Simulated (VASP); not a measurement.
Calculation: PBE GGA, VASP's PBE PAW potentials (set 64) (plane waves; VASP).

VASP ran on this input.

### KPOINTS
```
Automatic mesh
0
Gamma
  9 9 9
```

### POSCAR
```
BP
1
    0.0000000000     2.2438380000     2.2961140000
    2.3203580000     0.0000000000     2.2961140000
    2.3203580000     2.2438380000     0.0000000000
B P
1 1
Direct
  0.0000000000   0.0000000000   0.0000000000
  0.2377890000   0.2622110000   0.2622110000
```

**INCAR**
```
ALGO = Normal
EDIFF = 1E-6
ENCUT = 520
GGA = PE
ISIF = 2
ISMEAR = 0
LASPH = T
LCHARG = F
LREAL = F
LWAVE = F
NELM = 100
PREC = Accurate
SIGMA = 0.05
SYSTEM = BP
```

POTCAR, in this order: B P (PBE.64 set). Program: vasp_std.

Output of the run:

File OSZICAR:
```
       N       E                     dE             d eps       ncg     rms          rms(c)
DAV:   1     0.104573292083E+02    0.10457E+02   -0.41549E+03  3288   0.904E+02
DAV:   2    -0.132696917234E+02   -0.23727E+02   -0.22600E+02  5088   0.110E+02
DAV:   3    -0.135460975585E+02   -0.27641E+00   -0.27641E+00  3912   0.155E+01
DAV:   4    -0.135467922752E+02   -0.69472E-03   -0.69472E-03  5296   0.797E-01
DAV:   5    -0.135467925609E+02   -0.28575E-06   -0.28575E-06  4040   0.137E-02    0.698E+00
DAV:   6    -0.129777588055E+02    0.56903E+00   -0.15704E+00  3544   0.677E+00    0.381E+00
DAV:   7    -0.128940975957E+02    0.83661E-01   -0.23269E-01  5048   0.295E+00    0.128E+00
DAV:   8    -0.128861758680E+02    0.79217E-02   -0.27778E-02  3512   0.114E+00    0.208E-01
DAV:   9    -0.128864832941E+02   -0.30743E-03   -0.50546E-04  5128   0.203E-01    0.114E-01
DAV:  10    -0.128866822465E+02   -0.19895E-03   -0.30174E-04  3672   0.137E-01    0.275E-02
DAV:  11    -0.128866919215E+02   -0.96750E-05   -0.12289E-05  5032   0.306E-02    0.299E-02
DAV:  12    -0.128866928207E+02   -0.89922E-06   -0.33476E-06  3344   0.122E-02
   1 F= -.12886693E+02 E0= -.12886693E+02  d E =-.961117E-15
```

**OUTCAR**
```
------------------------ aborting loop because EDIFF is reached ----------------------------------------
  FORCE on cell =-STRESS in cart. coord.  units (eV):
  Direction    XX          YY          ZZ          XY          YZ          ZX
  --------------------------------------------------------------------------------------
  Total       -0.9795763      0.3527695     -0.4914080      0.0000000     -0.3472828      0.0000000
  in kB      -65.6415636     23.6391396    -32.9293257      0.0000000    -23.2714722      0.0000000
  external PRESSURE =     -24.9772499 kB  Pullay stress =       0.0000000 kB
  volume of cell :       23.91
      direct lattice vectors                 reciprocal lattice vectors
     0.000000000  2.243838000  2.296114000    -0.215483990  0.222832486  0.217759223
     2.320358000  0.000000000  2.296114000     0.215483990 -0.222832486  0.217759223
     2.320358000  2.243838000  0.000000000     0.215483990  0.222832486 -0.217759223
  FREE ENERGIE OF THE ION-ELECTRON SYSTEM (eV)
  ---------------------------------------------------
  free  energy   TOTEN  =       -12.8866928207 eV

  energy  without entropy=      -12.8866928207  energy(sigma->0) =      -12.88669282
```
(Selected blocks of OUTCAR.)

The compound is BP in the zinc blende structure. The cell was not relaxed at this level, atoms are displaced from their ideal sites.
